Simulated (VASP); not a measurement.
Calculation: PBE GGA with D4 dispersion, VASP's PBE PAW potentials (set 64) (plane waves; VASP).

Input for VASP

POSCAR:
```
Ag2O
1
    4.7915664942     0.0000000000     0.0000000000
    0.0000000000     4.7915664942     0.0000000000
    0.0000000000     0.0000000000     4.7915664942
Ag O
4 2
Direct
  0.7500000000   0.2500000000   0.7500000000
  0.2500000000   0.7500000000   0.7500000000
  0.7500000000   0.7500000000   0.2500000000
  0.2500000000   0.2500000000   0.2500000000
  1.0000000000   0.0000000000   0.0000000000
  0.5000000000   0.5000000000   0.5000000000
```

KPOINTS:
```
Automatic mesh
0
gamma
 7 7 7
0 0 0
```

### INCAR
```
! general
SYSTEM  = Ag2O
PREC    = Accurate
ENCUT   = 520
LREAL   = .False.
LASPH   = .True.

! electronic loop
EDIFF   = 1E-7
NELM    = 100
ALGO    = Normal
LMAXMIX = 4

! smearing
ISMEAR  = 1
SIGMA   = 0.1

! functional
GGA     = PE
IVDW    = 13

! ions
ISIF    = 2

! output
LWAVE   = .False.
LCHARG  = .False.
```

POTCAR, in this order: Ag O (PBE.64 set). Program: vasp_std.

The resulting files:

### OUTCAR
```
 ion  position               nearest neighbor table
   1  0.750  0.250  0.750-   5 2.07   6 2.07   4 3.39   2 3.39   3 3.39   3 3.39   4 3.39   2 3.39
                             3 3.39   3 3.39   2 3.39   4 3.39   4 3.39   2 3.39
   2  0.250  0.750  0.750-   5 2.07   6 2.07   4 3.39   1 3.39   3 3.39   3 3.39   4 3.39   1 3.39
                             4 3.39   4 3.39   1 3.39   3 3.39   3 3.39   1 3.39
   3  0.750  0.750  0.250-   5 2.07   6 2.07   4 3.39   1 3.39   2 3.39   1 3.39   2 3.39   1 3.39
                             4 3.39   1 3.39   2 3.39   4 3.39   2 3.39   4 3.39
   4  0.250  0.250  0.250-   5 2.07   6 2.07   3 3.39   1 3.39   2 3.39   1 3.39   2 3.39   2 3.39
                             3 3.39   2 3.39   1 3.39   3 3.39   1 3.39   3 3.39
   5  0.000  0.000  0.000-   1 2.07   2 2.07   3 2.07   4 2.07
   6  0.500  0.500  0.500-   1 2.07   2 2.07   3 2.07   4 2.07
  LATTYP: Found a simple cubic cell.
 ALAT       =     4.7915664942
 Subroutine PRICEL returns:
 Original cell was already a primitive cell.
 Subroutine GETGRP returns: Found 48 space group operations
The static configuration has the point symmetry T_d .
 The point group associated with its full space group is O_h .
The dynamic configuration has the point symmetry T_d .
 Subroutine INISYM returns: Found 48 space group operations
 Subroutine IBZKPT returns following result:
 Found     20 irreducible k-points:

 Following reciprocal coordinates:
            Coordinates               Weight
  0.000000  0.000000  0.000000      1.000000
  0.142857  0.000000  0.000000      6.000000
  0.285714  0.000000  0.000000      6.000000
  0.428571  0.000000  0.000000      6.000000
  0.142857  0.142857  0.000000     12.000000
  0.285714  0.142857  0.000000     24.000000
  0.428571  0.142857  0.000000     24.000000
  0.285714  0.285714  0.000000     12.000000
  0.428571  0.285714  0.000000     24.000000
  0.428571  0.428571  0.000000     12.000000
  0.142857  0.142857  0.142857      8.000000
  0.285714  0.142857  0.142857     24.000000
  0.428571  0.142857  0.142857     24.000000
  0.285714  0.285714  0.142857     24.000000
  0.428571  0.285714  0.142857     48.000000
  0.428571  0.428571  0.142857     24.000000
  0.285714  0.285714  0.285714      8.000000
  0.428571  0.285714  0.285714     24.000000
  0.428571  0.428571  0.285714     24.000000
  0.428571  0.428571  0.428571      8.000000
   k-points           NKPTS =     20   k-points in BZ     NKDIM =     20   number of bands    NBANDS=     33
   number of dos      NEDOS =    301   number of ions     NIONS =      6
   total plane-waves  NPLWV =  46656
   dimension x,y,z NGX =    36 NGY =   36 NGZ =   36
   dimension x,y,z NGXF=    72 NGYF=   72 NGZF=   72
   ions per type =               4   2
   PREC   = accura    normal or accurate (medium, high low for compatibility)
   ISTART =      0    job   : 0-new  1-cont  2-samecut
   ICHARG =      2    charge: 1-file 2-atom 10-const
   ISPIN  =      1    spin polarized calculation?
   LNONCOLLINEAR =      F non collinear calculations
   LSORBIT =      F    spin-orbit coupling
   INIWAV =      1    electr: 0-lowe 1-rand  2-diag
   ENCUT  =  520.0 eV  38.22 Ry    6.18 a.u.   8.91  8.91  8.91*2*pi/ulx,y,z
   NELM   =    100;   NELMIN=  2; NELMDL= -5     # of ELM steps
   EDIFF  = 0.1E-06   stopping-criterion for ELM
   LREAL  =      F    real-space projection
   NLSPLINE    = F    spline interpolate recip. space projectors
   LMAXMIX     =    4 max onsite mixed and CHGCAR
   VOSKOWN=      0    Vosko Wilk Nusair interpolation
   EDIFFG = 0.1E-05   stopping-criterion for IOM
   NSW    =      0    number of steps for IOM
   NBLOCK =      1;   KBLOCK =      1    inner block; outer block
   IBRION =     -1    ionic relax: 0-MD 1-quasi-New 2-CG
   NFREE  =      0    steps in history (QN), initial steepest desc. (CG)
   ISIF   =      2    stress and relaxation
   ISYM   =      2    0-nonsym 1-usesym 2-fastsym
   TEIN   =    0.0    initial temperature
   TEBEG  =    0.0;   TEEND  =   0.0 temperature during run
   SMASS  =  -3.00    Nose mass-parameter (am)
...
```

**OSZICAR**
```
       N       E                     dE             d eps       ncg     rms          rms(c)
DAV:   1     0.387936551606E+03    0.38794E+03   -0.28780E+04  1320   0.162E+03
DAV:   2    -0.270259363135E+01   -0.39064E+03   -0.37899E+03  1460   0.362E+02
DAV:   3    -0.252465385080E+02   -0.22544E+02   -0.22300E+02  1511   0.851E+01
DAV:   4    -0.255429787922E+02   -0.29644E+00   -0.29588E+00  1428   0.104E+01
DAV:   5    -0.255461411852E+02   -0.31624E-02   -0.31616E-02  1539   0.105E+00    0.201E+01
DAV:   6    -0.218027581491E+02    0.37434E+01   -0.25492E+01  1647   0.364E+01    0.119E+01
DAV:   7    -0.214769620307E+02    0.32580E+00   -0.24397E+00  1458   0.127E+01    0.850E+00
DAV:   8    -0.215817812255E+02   -0.10482E+00   -0.15721E+00  1408   0.679E+00    0.397E+00
DAV:   9    -0.214579687757E+02    0.12381E+00   -0.38055E-01  1606   0.383E+00    0.870E-01
DAV:  10    -0.214565764579E+02    0.13923E-02   -0.34805E-02  1386   0.107E+00    0.238E-01
DAV:  11    -0.214565180351E+02    0.58423E-04   -0.85357E-04  1546   0.171E-01    0.143E-01
DAV:  12    -0.214565287111E+02   -0.10676E-04   -0.19140E-04  1363   0.986E-02    0.311E-02
DAV:  13    -0.214565169713E+02    0.11740E-04   -0.71265E-05  1972   0.656E-02    0.129E-02
DAV:  14    -0.214565173097E+02   -0.33845E-06   -0.69581E-06  1354   0.161E-02    0.855E-03
DAV:  15    -0.214565169527E+02    0.35701E-06   -0.31684E-06  1457   0.101E-02    0.171E-03
DAV:  16    -0.214565168359E+02    0.11684E-06   -0.26889E-07  1049   0.418E-03    0.134E-03
DAV:  17    -0.214565168994E+02   -0.63490E-07   -0.27664E-08   732   0.137E-03
   1 F= -.23441952E+02 E0= -.23442089E+02  d E =0.411732E-03
```

OUTCAR:
```
------------------------ aborting loop because EDIFF is reached ----------------------------------------
  Edisp (eV):   -1.98544
  FORCE on cell =-STRESS in cart. coord.  units (eV):
  Direction    XX          YY          ZZ          XY          YZ          ZX
  --------------------------------------------------------------------------------------
  Total      -1.43334    -1.43334    -1.43334    -0.00000     0.00000    -0.00000
  in kB     -20.87510   -20.87510   -20.87510    -0.00000     0.00000    -0.00000
  external pressure =      -20.88 kB  Pullay stress =        0.00 kB
  volume of cell :      110.01
      direct lattice vectors                 reciprocal lattice vectors
     4.791566494  0.000000000  0.000000000     0.208700015  0.000000000  0.000000000
     0.000000000  4.791566494  0.000000000     0.000000000  0.208700015  0.000000000
     0.000000000  0.000000000  4.791566494     0.000000000  0.000000000  0.208700015
  FREE ENERGIE OF THE ION-ELECTRON SYSTEM (eV)
  ---------------------------------------------------
  free  energy   TOTEN  =       -23.4419521133 eV

  energy  without entropy=      -23.4423638454  energy(sigma->0) =      -23.44208936
```
(Selected blocks of OUTCAR.)

The compound is Ag2O in the cuprite structure. This cell is one point of a volume scan, at 1.03 of the reference volume.
